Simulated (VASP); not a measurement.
# Zr2CO2 in VASP: single point with PBEsol+D3(BJ)

Aim: the single point of Zr2CO2 with PBEsol+D3(BJ).

All numbers are computed with VASP 6.6.1; they aren't measurements. Logs are shortened: lines on timing, memory, paths and dates and some standing lists are left out, and cuts for length are marked.

## (1) The cell of the first run

The cell holds a sheet with vacuum, 5 atoms: a = 3.265 Å, b = 3.265 Å, c = 33.000 Å, α = 90.00°, β = 90.00°, γ = 120.00°.

## (2) Single point, PBEsol+D3(BJ)

Input file INCAR:

```
PREC     = Accurate       # precision mode
ENCUT    = 520            # plane-wave cutoff, eV
EDIFF    = 1E-6           # SCF threshold, eV
ISMEAR   = 0              # smearing method
SIGMA    = 0.03           # smearing width, eV
LREAL    = False          # projectors in reciprocal space
LASPH    = True           # aspherical terms in the spheres
NELM     = 120            # most SCF steps
ALGO     = Normal         # electronic algorithm
ISIF     = 2              # what is computed and relaxed
LWAVE    = False          # write WAVECAR
LCHARG   = False          # write CHGCAR
LDIPOL   = True         
IDIPOL   = 3            
DIPOL    = 0.5 0.5 0.282
GGA      = PS             # functional
IVDW     = 12             # dispersion correction
NBANDS   = 28             # bands
GGA_COMPAT= False        
NELMDL   = -8
```

Input file KPOINTS:

```
regular mesh
0
Gamma
  12 12 1
```

Input file POSCAR:

```
Zr2CO2
1.0
    3.2647955959      0.0000000000      0.0000000000
   -1.6323977980      2.8273959243      0.0000000000
    0.0000000000      0.0000000000     33.0000000016
O Zr C
2 2 1
Direct
    0.6666666667      0.3333333333      0.2119958016
    0.3333333333      0.6666666667      0.3516405620
    0.3333333333      0.6666666667      0.2398055625
    0.6666666667      0.3333333333      0.3238308011
    0.0000000000      0.0000000000      0.2818181818
```

Potentials or basis: VASP PAW PBE potentials, release 64 (O, Zr_sv, C).

The run is started by

```console
cat potpaw_PBE.64/O/POTCAR potpaw_PBE.64/Zr_sv/POTCAR potpaw_PBE.64/C/POTCAR > POTCAR
mpirun -np 1 vasp_std > vasp.out
```

OUTCAR:

```text
PREC = Accurate
   ENCUT = 520
   EDIFF = 1E-6
   ISMEAR = 0
   LREAL = False
   LASPH = True
   NELM = 120
   ISIF = 2
   GGA = PS
   IVDW = 12
   NELMDL = -8
 IVDW          = 12

 ion  position               nearest neighbor table
   1  0.667  0.333  0.212-   3 2.10   3 2.10   3 2.10
   2  0.333  0.667  0.352-   4 2.10   4 2.10   4 2.10
   3  0.333  0.667  0.240-   1 2.10   1 2.10   1 2.10   5 2.34   5 2.34   5 2.34   4 3.35   4 3.35
                             4 3.35
   4  0.667  0.333  0.324-   2 2.10   2 2.10   2 2.10   5 2.34   5 2.34   5 2.34   3 3.35   3 3.35
                             3 3.35
   5  0.000  0.000  0.282-   3 2.34   4 2.34   3 2.34   4 2.34   3 2.34   4 2.34

  LATTYP: Found a hexagonal cell.
 ALAT       =     3.2647955959
 C/A-ratio  =    10.1078303472

  Lattice vectors:

 A1 = (   3.2647955959,   0.0000000000,   0.0000000000)
 A2 = (  -1.6323977980,   2.8273959243,   0.0000000000)
 A3 = (   0.0000000000,   0.0000000000,  33.0000000016)

Analysis of symmetry for initial positions (statically):
=====================================================================
 Subroutine PRICEL returns:
 Original cell was already a primitive cell.

 Routine SETGRP: Setting up the symmetry group for a
 hexagonal supercell.

 Subroutine GETGRP returns: Found 12 space group operations
 (whereof  6 operations were pure point group operations)
 out of a pool of 24 trial point group operations.

The static configuration has the point symmetry C_3v.
 The point group associated with its full space group is D_3d.

Analysis of symmetry for dynamics (positions and initial velocities):
=====================================================================
 Subroutine PRICEL returns:
 Original cell was already a primitive cell.

 Routine SETGRP: Setting up the symmetry group for a
 hexagonal supercell.

 Subroutine GETGRP returns: Found 12 space group operations
 (whereof  6 operations were pure point group operations)
 out of a pool of 24 trial point group operations.

The dynamic configuration has the point symmetry C_3v.
 The point group associated with its full space group is D_3d.

 Subroutine INISYM returns: Found 12 space group operations
 (whereof  6 operations are pure point group operations),
 and found     1 'primitive' translations

----------------------------------------------------------------------------------------

                                     Primitive cell

  volume of cell :     304.6187

  direct lattice vectors                    reciprocal lattice vectors
     3.264795596  0.000000000  0.000000000     0.306297889  0.176841169  0.000000000
    -1.632397798  2.827395924  0.000000000     0.000000000  0.353682338  0.000000000
     0.000000000  0.000000000 33.000000002     0.000000000  0.000000000  0.030303030

  length of vectors
     3.264795596  3.264795596 33.000000002     0.353682338  0.353682338  0.030303030

  position of ions in fractional coordinates (direct lattice)
     0.666666667  0.333333333  0.211995802
     0.333333333  0.666666667  0.351640562
     0.333333333  0.666666667  0.239805563
     0.666666667  0.333333333  0.323830801
     0.000000000  0.000000000  0.281818182

  ion indices of the primitive-cell ions
   primitive index   ion index
                 1           1
                 2           2
                 3           3
                 4           4
                 5           5

----------------------------------------------------------------------------------------

 KPOINTS: regular mesh

Automatic generation of k-mesh.
 Grid dimensions read from file:
 generate k-points for:   12   12    1

 Generating k-lattice:

  Cartesian coordinates                     Fractional coordinates (reciprocal lattice)
     0.025524824  0.014736764  0.000000000     0.083333333 -0.000000000  0.000000000
     0.000000000  0.029473528  0.000000000     0.000000000  0.083333333  0.000000000
     0.000000000  0.000000000  0.030303030     0.000000000  0.000000000  1.000000000

  Length of vectors
     0.029473528  0.029473528  0.030303030

  Shift w.r.t. Gamma in fractional coordinates (k-lattice)
     0.000000000  0.000000000  0.000000000

 Subroutine IBZKPT returns following result:
 ===========================================

 Found     19 irreducible k-points:

 Following reciprocal coordinates:
            Coordinates               Weight
  0.000000  0.000000  0.000000      1.000000
  0.083333  0.000000  0.000000      6.000000
  0.166667 -0.000000  0.000000      6.000000
  0.250000  0.000000  0.000000      6.000000
  0.333333 -0.000000  0.000000      6.000000
  0.416667  0.000000  0.000000      6.000000
[... 11 lines left out ...]
  0.333333  0.250000  0.000000     12.000000
  0.333333  0.333333  0.000000      2.000000
   k-points           NKPTS =     19   k-points in BZ     NKDIM =     19   number of bands    NBANDS=     28
   number of dos      NEDOS =    301   number of ions     NIONS =      5
   total plane-waves  NPLWV = 144000
   dimension x,y,z NGX =    24 NGY =   24 NGZ =  250
   dimension x,y,z NGXF=    48 NGYF=   48 NGZF=  500
   ions per type =               2   2   1
   NGX,Y,Z   is equivalent  to a cutoff of  12.22, 12.22, 12.59 a.u.
   NGXF,Y,Z  is equivalent  to a cutoff of  24.44, 24.44, 25.19 a.u.
 SYSTEM =  unknown system
   PREC   = accura    normal or accurate (medium, high low for compatibility)
   ISTART =      0    job   : 0-new  1-cont  2-samecut
   ICHARG =      2    charge: 1-file 2-atom 10-const
   ISPIN  =      1    spin polarized calculation?
   LNONCOLLINEAR =      F non collinear calculations
   LSORBIT =      F    spin-orbit coupling
   LASPH  =      T    aspherical Exc in radial PAW
   ENCUT  =  520.0 eV  38.22 Ry    6.18 a.u.   6.07  6.07 61.36*2*pi/ulx,y,z
   NELM   =    120;   NELMIN=  2; NELMDL= -8     # of ELM steps
   EDIFF  = 0.1E-05   stopping-criterion for ELM
   LREAL  =      F    real-space projection
   EDIFFG = 0.1E-04   stopping-criterion for IOM
   NSW    =      0    number of steps for IOM
   IBRION =     -1    ionic relax: 0-MD 1-quasi-New 2-CG
   NFREE  =      0    steps in history (QN), initial steepest desc. (CG)
   ISIF   =      2    stress and relaxation
   ISYM   =      2    0-nonsym 1-usesym 2-fastsym
   POTIM  = 0.5000    time-step for ionic-motion
   TEBEG  =    0.0;   TEEND  =   0.0 temperature during run
   PSTRESS=    0.0 pullay stress
   NELECT =      40.0000    total number of electrons
   NUPDOWN=      -1.0000    fix difference up-down
   EMIN   =  10.00;   EMAX   =-10.00  energy-range for DOS
   EFERMI =   0.00;   METHOD = LEGACY
   ISMEAR =     0;   SIGMA  =   0.03  broadening in eV -4-tet -1-fermi 0-gaus
   EFERMI_NEDOS =   21; number of points for ismear=-14 and -15
   IALGO  =     38    algorithm
   IMIX   =      4    mixing-type and parameters
     AMIX     =   0.40;   BMIX     =  1.00
     AMIX_MAG =   1.60;   BMIX_MAG =  1.00
  volume/ion in A,a.u.               =      60.92       411.13
  Fermi-wavevector in a.u.,A,eV,Ry     =   0.832101  1.572443  9.420563  0.692392
  Thomas-Fermi vector in A             =   1.945100
   LORBIT       =      0    0 simple, 1 ext, 2 COOP (PROOUT), +10 PAW based schemes
   GGA     = PS    functional components
   LHFCALC =     F    Hartree Fock is set to
   AEXX    =    0.0000 exact exchange contribution
   IVDW    =    12    specifies the selected vdW correction
   LEPSILON=     F    determine dielectric tensor
   LRPA    =     F    only Hartree local field effects (RPA)
 non-spin polarized calculation
 Gauss-broadening in eV      SIGMA  =   0.03
  energy-cutoff  :      520.00
  volume of cell :      304.62
 maximum number of plane-waves:      8280
   NGX = 13   NGY = 13   NGZ =123

 dipolmoment           0.000000      0.000000      0.000001 electrons x Angstroem

 number of electron      40.0000011 magnetization

 dipolmoment           0.000000      0.000000     -0.000001 electrons x Angstroem

 Free energy of the ion-electron system (eV)
  ---------------------------------------------------
  ext. energy  EPLUGINS =         0.00000000
  ---------------------------------------------------
  free energy    TOTEN  =       -49.58502928 eV

  energy without entropy =      -49.58502928  energy(sigma->0) =      -49.58502928

 E-fermi :  -2.4994     XC(G=0):  -2.7259

 val. band max:       -2.6397824111   @ k =   0.0000   0.0000   0.0000
 cond. band min:      -1.7360078378   @ k =   0.5000   0.0000   0.0000
 fundamental gap:      0.9037745733
 Fermi energy:        -2.4993833698

 k-point     1 :       0.0000    0.0000    0.0000
  band No.  band energies     occupation
      1     -51.1948      2.00000
      2     -51.1495      2.00000
      3     -29.6689      2.00000
      4     -29.2848      2.00000
      5     -28.9709      2.00000
      6     -28.9709      2.00000
[... 20 lines left out ...]
     27       1.8172      0.00000
     28       2.4864      0.00000

 k-point     2 :       0.0833    0.0000    0.0000
  band No.  band energies     occupation
      1     -51.1878      2.00000
      2     -51.1438      2.00000
      3     -29.6482      2.00000
      4     -29.2993      2.00000
      5     -29.0259      2.00000
      6     -29.0111      2.00000
[... 20 lines left out ...]
     27       1.9980      0.00000
     28       2.4520      0.00000

 k-point     3 :       0.1667   -0.0000    0.0000
  band No.  band energies     occupation
      1     -51.1684      2.00000
      2     -51.1284      2.00000
      3     -29.5900      2.00000
      4     -29.3896      2.00000
      5     -29.2210      2.00000
      6     -29.1016      2.00000
[... 461 lines left out ...]
      3     -29.8795      2.00000
      4     -29.8413      2.00000
      5     -29.4785      2.00000
      6     -29.3672      2.00000
[... 20 lines left out ...]
     27       3.6526      0.00000
     28       4.5913      0.00000

 k-point    19 :       0.3333    0.3333    0.0000
  band No.  band energies     occupation
      1     -51.0643      2.00000
      2     -51.0643      2.00000
      3     -29.8263      2.00000
      4     -29.8263      2.00000
      5     -29.5658      2.00000
      6     -29.4325      2.00000
[... 20 lines left out ...]
     27       4.1326      0.00000
     28       4.1326      0.00000

------------------------ aborting loop because EDIFF is reached ----------------------------------------

 vacuum level on the upper side and lower side of the slab       (xc-potential included)        -0.006        -0.007

 Edisp (eV)   -0.92296

 E8    (eV) :    -0.6435

  FORCE on cell =-STRESS in cart. coord.  units (eV):
  Direction    XX          YY          ZZ          XY          YZ          ZX
  --------------------------------------------------------------------------------------
  -------------------------------------------------------------------------------------
  Total       0.20329     0.20329     0.05514    -0.00000     0.00000     0.00000
  in kB       1.06923     1.06923     0.28999    -0.00000     0.00000     0.00000
  external pressure =        0.81 kB  Pullay stress =        0.00 kB

 VOLUME and BASIS-vectors are now :
 -----------------------------------------------------------------------------
  energy-cutoff  :      520.00
  volume of cell :      304.62
      direct lattice vectors                 reciprocal lattice vectors
     3.264795596  0.000000000  0.000000000     0.306297889  0.176841169  0.000000000
    -1.632397798  2.827395924  0.000000000     0.000000000  0.353682338  0.000000000
     0.000000000  0.000000000 33.000000002     0.000000000  0.000000000  0.030303030

 POSITION                                       TOTAL-FORCE (eV/Angst)
 -----------------------------------------------------------------------------------
      1.63240      0.94247      6.99586        -0.000000      0.000000     -0.035775
     -0.00000      1.88493     11.60414         0.000000      0.000000      0.035775
     -0.00000      1.88493      7.91358         0.000000     -0.000000      0.013754
      1.63240      0.94247     10.68642        -0.000000      0.000000     -0.013754
      0.00000      0.00000      9.30000         0.000000      0.000000      0.000000
 -----------------------------------------------------------------------------------
    total drift:                                0.000000      0.000000     -0.000043

  FREE ENERGIE OF THE ION-ELECTRON SYSTEM (eV)
  ---------------------------------------------------
  free  energy   TOTEN  =       -50.5079917181 eV

  energy  without entropy=      -50.5079917181  energy(sigma->0) =      -50.50799172

 vacuum level on the upper side and lower side of the slab         2.753         2.753
```

Run time: 4.8 min. Hardware: 1 thread of Intel Xeon 8481C, shared host; peak memory 0.45 GiB.

Results:

| Property | Result |
| --- | --- |
| Free energy | -50.5080 eV |
| Largest force | 0.036 eV/Å |
| Band gap on the k mesh | 0.90 eV (least direct gap 1.85 eV) |
| Dispersion energy per atom | -0.185 eV |

Forces in eV/Å, atoms in the order of the input:
```
O    0.000  0.000 -0.036
O    0.000  0.000  0.036
Zr   0.000  0.000  0.014
Zr   0.000  0.000 -0.014
C    0.000  0.000  0.000
```

Caveat: the PAW data sets were made with another functional, which shifts forces and pressure a little.
